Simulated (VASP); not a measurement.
# ErTlS2 (R-3m) in VASP: notebook

The runs below take ErTlS2 through single point, with LDA+U.

Program: VASP 6.6.1. These are calculated values, not measurements. Logs are shortened: lines on timing, memory, paths and dates and some standing lists are left out, and cuts for length are marked.

**1. The cell of the first run**

It takes space group R-3m (No. 166, trigonal). Conventional cell: a = 4.014 Å, b = 4.014 Å, c = 21.856 Å, α = 90.00°, β = 90.00°, γ = 120.00°. Within 4.4 Å of Tl (site symmetry -3m) lie 6 S at 3.19 Å and 6 Tl at 4.01 Å and 6 Er at 4.32 Å. Within 3.6 Å of Er (site symmetry -3m) lie 6 S at 2.74 Å. S (site symmetry 3m) has 3 Er at 2.74 Å and 3 Tl at 3.19 Å and 3 S at 3.72 Å within 3.8 Å.

**2. Single point, LDA+U, collinear spin, ferromagnetic start**

Input file INCAR:

```
ALGO = Normal
EDIFF = 1E-7
ENCUT = 520
GGA = CA
ISIF = 2
ISMEAR = 0
ISPIN = 2
LASPH = True
LCHARG = True
LDAU = True
LDAUJ = 0 0 0
LDAUL = -1 3 -1
LDAUPRINT = 1
LDAUTYPE = 2
LDAUU = 0 4 0
LELF = True
LMAXMIX = 6
LORBIT = 11
LREAL = False
LVHAR = True
LWAVE = False
MAGMOM = 0 1.5 0 0
NBANDS = 36
NELM = 150
NUPDOWN = 1.5
PREC = Accurate
SIGMA = 0.05
```

Input file KPOINTS:

```
k-points
0
Gamma
  6 6 6
```

Input file POSCAR:

```
ErTlS2
1.0
    2.0067777400      1.1586136700      7.2853689900
   -2.0067777400      1.1586136700      7.2853689900
    0.0000000000     -2.3172273400      7.2853689900
Tl Er S
1 1 2
Direct
    0.5000000000      0.5000000000      0.5000000000
    0.0000000000      0.0000000000      0.0000000000
    0.2667000000      0.2667000000      0.2667000000
    0.7333000000      0.7333000000      0.7333000000
```

Potentials or basis: VASP PAW PBE potentials, release 64 (Tl_d, Er, S).

Launch:

```sh
> cat potpaw_PBE.64/Tl_d/POTCAR potpaw_PBE.64/Er/POTCAR potpaw_PBE.64/S/POTCAR > POTCAR
> mpirun -np 1 vasp_std > vasp.out
```

OUTCAR:

```text
EDIFF = 1E-7
   ENCUT = 520
   GGA = CA
   ISIF = 2
   ISMEAR = 0
   ISPIN = 2
   LASPH = True
   LORBIT = 11
   LREAL = False
   NELM = 150
   NUPDOWN = 1.5
   PREC = Accurate

 ion  position               nearest neighbor table
   1  0.500  0.500  0.500-   3 3.19   3 3.19   4 3.19   4 3.19   3 3.19   4 3.19
   2  0.000  0.000  0.000-   4 2.74   4 2.74   3 2.74   3 2.74   4 2.74   3 2.74
   3  0.267  0.267  0.267-   2 2.74   2 2.74   2 2.74   1 3.19   1 3.19   1 3.19
   4  0.733  0.733  0.733-   2 2.74   2 2.74   2 2.74   1 3.19   1 3.19   1 3.19

  LATTYP: Found a trigonal (rhomboedric) cell.
 ALAT       =     7.6450077733
 COS(alpha) =     0.8621925540

  Lattice vectors:

 A1 = (   2.0067777400,   1.1586136700,   7.2853689900)
 A2 = (  -2.0067777400,   1.1586136700,   7.2853689900)
 A3 = (   0.0000000000,  -2.3172273400,   7.2853689900)

Analysis of symmetry for initial positions (statically):
=====================================================================
 Subroutine PRICEL returns:
 Original cell was already a primitive cell.

 Routine SETGRP: Setting up the symmetry group for a
 trigonal (rhombohedral) supercell.

 Subroutine GETGRP returns: Found 12 space group operations
 (whereof 12 operations were pure point group operations)
 out of a pool of 12 trial point group operations.

The static configuration has the point symmetry D_3d.

Analysis of symmetry for dynamics (positions and initial velocities):
=====================================================================
 Subroutine PRICEL returns:
 Original cell was already a primitive cell.

 Routine SETGRP: Setting up the symmetry group for a
 trigonal (rhombohedral) supercell.

 Subroutine GETGRP returns: Found 12 space group operations
 (whereof 12 operations were pure point group operations)
 out of a pool of 12 trial point group operations.

The dynamic configuration has the point symmetry D_3d.

Analysis of structural, dynamic, and magnetic symmetry:
=====================================================================
 Subroutine PRICEL returns:
 Original cell was already a primitive cell.

 Routine SETGRP: Setting up the symmetry group for a
 trigonal (rhombohedral) supercell.

 Subroutine GETGRP returns: Found 12 space group operations
 (whereof 12 operations were pure point group operations)
 out of a pool of 12 trial point group operations.

The overall configuration has the point symmetry D_3d.

 Subroutine INISYM returns: Found 12 space group operations
 (whereof 12 operations are pure point group operations),
 and found     1 'primitive' translations

----------------------------------------------------------------------------------------

                                     Primitive cell

  volume of cell :     101.6344

  direct lattice vectors                    reciprocal lattice vectors
[... 133 lines left out ...]

atom =   2  type =  2  l = 3

 onsite density matrix

spin component  1

  0.9844  0.0000  0.0000  0.0019 -0.0000  0.0000  0.0000
  0.0000  0.9807 -0.0000 -0.0000  0.0015  0.0000  0.0000
  0.0000 -0.0000  0.9860  0.0000 -0.0000  0.0015 -0.0000
  0.0019 -0.0000  0.0000  0.9873  0.0000  0.0000  0.0000
 -0.0000  0.0015 -0.0000  0.0000  0.9860  0.0000  0.0000
  0.0000  0.0000  0.0015  0.0000  0.0000  0.9807  0.0000
  0.0000  0.0000 -0.0000  0.0000  0.0000  0.0000  0.9888

spin component  2

  0.4115  0.0000  0.0000  0.4770 -0.0000  0.0000  0.0000
  0.0000  0.4601 -0.0000  0.0000 -0.2958  0.0000 -0.0000
  0.0000 -0.0000  0.8196 -0.0000 -0.0000 -0.2958 -0.0000
  0.4770  0.0000 -0.0000  0.5865  0.0000  0.0000  0.0000
 -0.0000 -0.2958 -0.0000  0.0000  0.8196 -0.0000  0.0000
  0.0000  0.0000 -0.2958  0.0000 -0.0000  0.4601  0.0000
  0.0000 -0.0000 -0.0000  0.0000  0.0000  0.0000  0.9847

 occupancies and eigenvectors

  o =  0.0140  v =  0.0000  0.0000  0.0000  0.0000  0.0000  0.0000  0.0000  0.7683 -0.0000 -0.0000 -0.6401 -0.0000  0.0000  0.0000      0.0000  0.0000  0.0000  0.0000  0.0000  0.0000  0.0000  0.0000  0.0000  0.0000  0.0000  0.0000  0.0000  0.0000
  o =  0.2937  v =  0.0000  0.0000  0.0000  0.0000  0.0000  0.0000  0.0000  0.0000  0.8716 -0.0000  0.0000  0.4902 -0.0000 -0.0000      0.0000  0.0000  0.0000  0.0000  0.0000  0.0000  0.0000  0.0000  0.0000  0.0000  0.0000  0.0000  0.0000  0.0000
  o =  0.2937  v =  0.0000  0.0000  0.0000  0.0000  0.0000  0.0000  0.0000  0.0000 -0.0000 -0.4902  0.0000 -0.0000 -0.8716  0.0000      0.0000  0.0000  0.0000  0.0000  0.0000  0.0000  0.0000  0.0000  0.0000  0.0000  0.0000  0.0000  0.0000  0.0000
  o =  0.9803  v =  0.0000 -0.9672 -0.0000 -0.0000  0.2540  0.0000 -0.0000  0.0000  0.0000  0.0000  0.0000  0.0000  0.0000  0.0000      0.0000  0.0000  0.0000  0.0000  0.0000  0.0000  0.0000  0.0000  0.0000  0.0000  0.0000  0.0000  0.0000  0.0000
  o =  0.9803  v =  0.0000  0.0000 -0.2540 -0.0000 -0.0000  0.9672  0.0000  0.0000  0.0000  0.0000  0.0000  0.0000  0.0000  0.0000      0.0000  0.0000  0.0000  0.0000  0.0000  0.0000  0.0000  0.0000  0.0000  0.0000  0.0000  0.0000  0.0000  0.0000
  o =  0.9834  v =  0.8929  0.0000 -0.0000 -0.4503 -0.0000 -0.0000  0.0000  0.0000  0.0000  0.0000  0.0000  0.0000  0.0000  0.0000      0.0000  0.0000  0.0000  0.0000  0.0000  0.0000  0.0000  0.0000  0.0000  0.0000  0.0000  0.0000  0.0000  0.0000
  o =  0.9840  v =  0.0000  0.0000  0.0000  0.0000  0.0000  0.0000  0.0000 -0.6401 -0.0000 -0.0000 -0.7683  0.0000  0.0000 -0.0000      0.0000  0.0000  0.0000  0.0000  0.0000  0.0000  0.0000  0.0000  0.0000  0.0000  0.0000  0.0000  0.0000  0.0000
  o =  0.9847  v =  0.0000  0.0000  0.0000  0.0000  0.0000  0.0000  0.0000  0.0000 -0.0000 -0.0000 -0.0000  0.0000  0.0000 -1.0000      0.0000  0.0000  0.0000  0.0000  0.0000  0.0000  0.0000  0.0000  0.0000  0.0000  0.0000  0.0000  0.0000  0.0000
  o =  0.9860  v =  0.0000  0.0000  0.0000  0.0000  0.0000  0.0000  0.0000  0.0000 -0.4902  0.0000  0.0000  0.8716 -0.0000  0.0000      0.0000  0.0000  0.0000  0.0000  0.0000  0.0000  0.0000  0.0000  0.0000  0.0000  0.0000  0.0000  0.0000  0.0000
  o =  0.9860  v =  0.0000  0.0000  0.0000  0.0000  0.0000  0.0000  0.0000  0.0000 -0.0000 -0.8716  0.0000  0.0000  0.4902  0.0000      0.0000  0.0000  0.0000  0.0000  0.0000  0.0000  0.0000  0.0000  0.0000  0.0000  0.0000  0.0000  0.0000  0.0000
  o =  0.9863  v = -0.0000 -0.2540 -0.0000 -0.0000 -0.9672 -0.0000  0.0000  0.0000  0.0000  0.0000  0.0000  0.0000  0.0000  0.0000      0.0000  0.0000  0.0000  0.0000  0.0000  0.0000  0.0000  0.0000  0.0000  0.0000  0.0000  0.0000  0.0000  0.0000
  o =  0.9863  v =  0.0000  0.0000 -0.9672  0.0000  0.0000 -0.2540 -0.0000  0.0000  0.0000  0.0000  0.0000  0.0000  0.0000  0.0000      0.0000  0.0000  0.0000  0.0000  0.0000  0.0000  0.0000  0.0000  0.0000  0.0000  0.0000  0.0000  0.0000  0.0000
  o =  0.9883  v = -0.4503  0.0000 -0.0000 -0.8929  0.0000 -0.0000 -0.0000  0.0000  0.0000  0.0000  0.0000  0.0000  0.0000  0.0000      0.0000  0.0000  0.0000  0.0000  0.0000  0.0000  0.0000  0.0000  0.0000  0.0000  0.0000  0.0000  0.0000  0.0000
  o =  0.9888  v = -0.0000  0.0000 -0.0000  0.0000  0.0000 -0.0000  1.0000  0.0000  0.0000  0.0000  0.0000  0.0000  0.0000  0.0000      0.0000  0.0000  0.0000  0.0000  0.0000  0.0000  0.0000  0.0000  0.0000  0.0000  0.0000  0.0000  0.0000  0.0000

 number of electron      46.9999998 magnetization       1.4999999

 Free energy of the ion-electron system (eV)
  ---------------------------------------------------
  ext. energy  EPLUGINS =         0.00000000
  ---------------------------------------------------
  free energy    TOTEN  =       -20.70975217 eV

  energy without entropy =      -20.69639269  energy(sigma->0) =      -20.70307243

 E-fermi :   5.3345     XC(G=0): -10.0756

 val. band max:        5.3233944289   @ k =  -0.3333   0.5000   0.1667
 cond. band min:       2.4487489935   @ k =   0.1667   0.0000   0.0000
 fundamental gap:     -2.8746454354
 Fermi energy:         2.4460019724

 spin component 1

 k-point     1 :       0.0000    0.0000    0.0000
  band No.  band energies     occupation
      1     -44.2393      1.00000
      2     -18.6584      1.00000
      3     -18.5707      1.00000
      4     -18.5707      1.00000
      5      -9.0507      1.00000
      6      -8.0526      1.00000
[... 1817 lines left out ...]
     34      11.5667      0.00000
     35      11.8883      0.00000

 [... further k-points ...]

 [bands above 35 left out]

------------------------ aborting loop because EDIFF is reached ----------------------------------------

  FORCE on cell =-STRESS in cart. coord.  units (eV):
  Direction    XX          YY          ZZ          XY          YZ          ZX
  --------------------------------------------------------------------------------------
  -------------------------------------------------------------------------------------
  Total       -1.5472267     -1.5472267     -2.0815947      0.0000000     -0.0000000      0.0000000
  in kB      -24.3906741    -24.3906742    -32.8145181      0.0000000     -0.0000000      0.0000000
  external PRESSURE =     -27.1986221 kB  Pullay stress =       0.0000000 kB

 VOLUME and BASIS-vectors are now :
 -----------------------------------------------------------------------------
  energy-cutoff  :      520.00
  volume of cell :      101.63
      direct lattice vectors                 reciprocal lattice vectors
     2.006777740  1.158613670  7.285368990     0.249155644  0.143850078  0.045753802
    -2.006777740  1.158613670  7.285368990    -0.249155644  0.143850078  0.045753802
     0.000000000 -2.317227340  7.285368990     0.000000000 -0.287700156  0.045753802

 POSITION                                       TOTAL-FORCE (eV/Angst)
 -----------------------------------------------------------------------------------
      0.00000      0.00000     10.92805         0.000000     -0.000000      0.000000
      0.00000      0.00000      0.00000        -0.000000     -0.000000      0.000000
      0.00000      0.00000      5.82902         0.000000      0.000000     -0.214548
      0.00000      0.00000     16.02708         0.000000     -0.000000      0.214548
 -----------------------------------------------------------------------------------
    total drift:                                0.000000      0.000000      0.000000

  FREE ENERGIE OF THE ION-ELECTRON SYSTEM (eV)
  ---------------------------------------------------
  free  energy   TOTEN  =       -20.7097521687 eV

  energy  without entropy=      -20.6963926921  energy(sigma->0) =      -20.70307243

 total charge

# of ion       s       p       d       f       tot
--------------------------------------------------
    1        1.222   0.218   9.666   0.000  11.106
    2        2.066   5.792   0.381  11.427  19.665
    3        1.333   2.345   0.000   0.000   3.678
    4        1.333   2.345   0.000   0.000   3.678
--------------------------------------------------
tot          5.954  10.699  10.047  11.427  38.127

 magnetization (x)

# of ion       s       p       d       f       tot
--------------------------------------------------
    1       -0.078  -0.027  -0.003   0.000  -0.108
    2        0.001  -0.026  -0.003   2.351   2.323
    3       -0.007  -0.181   0.000   0.000  -0.189
    4       -0.007  -0.181   0.000   0.000  -0.189
--------------------------------------------------
tot         -0.091  -0.416  -0.006   2.351   1.838
```

Run time: 72 min. Hardware: 1 thread of Intel Xeon 6975P-C (Granite Rapids), shared host; peak memory 0.56 GiB.

What came out:

- Free energy: -20.7098 eV
- Pressure: -2.7 GPa
- Largest force: 0.215 eV/Å
- Net moment: 1.50 μB per cell
- Site moments: Tl -0.11; Er +2.32; S -0.19 μB
- Valence electrons inside the program's atomic spheres: Tl 11.11; Er 19.66; S 3.68

Forces in eV/Å, atoms in the order of the input:
```
Tl   0.000  0.000  0.000
Er   0.000  0.000  0.000
S    0.000  0.000 -0.215
S    0.000  0.000  0.215
```

Eigenvalues of the final occupation matrices:
```csv
site,spin,trace,eigenvalues
site 2 f,1,6.89,0.98 0.98 0.98 0.99 0.99 0.99 0.99
site 2 f,2,4.54,0.01 0.29 0.29 0.98 0.98 0.99 0.99
```

Caveat: the magnetic or orbital state may not be the lowest; the PAW data sets were made with another functional, which shifts forces and pressure a little; spin-orbit coupling is left out, which moves the levels of the heavy elements; the total moment is fixed, so each spin has its own Fermi level and the state may be an excited one. The state reached can hang on the start; a lower one may exist.

**3. Single point, LDA+U, collinear spin, zero start**

Input file INCAR:

```
PREC     = Accurate       # precision mode
ENCUT    = 520            # plane-wave cutoff, eV
EDIFF    = 1E-6           # SCF threshold, eV
ISMEAR   = 0              # smearing method
SIGMA    = 0.05           # smearing width, eV
LREAL    = False          # projectors in reciprocal space
LASPH    = True           # aspherical terms in the spheres
NELM     = 150            # most SCF steps
ALGO     = Normal         # electronic algorithm
ISIF     = 2              # what is computed and relaxed
LWAVE    = False          # write WAVECAR
LCHARG   = False          # write CHGCAR
ISPIN    = 2              # spin polarisation
MAGMOM   = 0 0 0 0        # initial moments
LORBIT   = 11             # projections on sites
NUPDOWN  = 0.0            # fixed moment
LMAXMIX  = 6              # l up to which the mixer works
LDAU     = True           # DFT+U
LDAUTYPE = 2            
LDAUL    = -1 3 -1        # shell
LDAUU    = 0 4 0          # U, eV
LDAUJ    = 0 0 0        
LDAUPRINT= 1            
GGA      = CA             # functional
NBANDS   = 36             # bands
```

Input file KPOINTS:

```
regular mesh
0
Gamma
  6 6 6
```

POSCAR is that of step 2.

Potentials or basis: VASP PAW PBE potentials, release 64 (Tl_d, Er, S).

Launch:

```sh
> cat potpaw_PBE.64/Tl_d/POTCAR potpaw_PBE.64/Er/POTCAR potpaw_PBE.64/S/POTCAR > POTCAR
> mpirun -np 1 vasp_std > vasp.out
```

Run time: 20 min. Hardware: 1 thread of Intel Xeon 6975P-C (Granite Rapids), shared host; peak memory 0.57 GiB.

The run converged. Its results:

```yaml
Free_energy: -20.8923 eV
Pressure: -3.0 GPa
Largest_force: 0.251 eV/Å
Net_moment: 0.00 μB per cell
Site_moments: Tl +0.01; Er -0.06; S +0.02 μB
Valence_electrons_inside_the_program's_atomic_spheres: Tl 11.12; Er 19.68; S 3.68
```

Forces in eV/Å, atoms in the order of the input:
```
Tl   0.000  0.000  0.000
Er   0.000  0.000  0.000
S    0.000  0.000 -0.251
S    0.000  0.000  0.251
```

Stress tensor (GPa, compression positive):
```
-2.69  0.00  0.00
 0.00 -2.69  0.00
 0.00  0.00 -3.56
```

Eigenvalues of the final occupation matrices:
```
    site  spin  trace                         eigenvalues
site 2 f     1   5.70  0.00 0.87 0.87 0.98 0.98 0.99 0.99
site 2 f     2   5.75  0.01 0.90 0.90 0.98 0.98 0.99 0.99
```

Caveat: the magnetic or orbital state may not be the lowest; the PAW data sets were made with another functional, which shifts forces and pressure a little; spin-orbit coupling is left out, which moves the levels of the heavy elements; the total moment is fixed, so each spin has its own Fermi level.
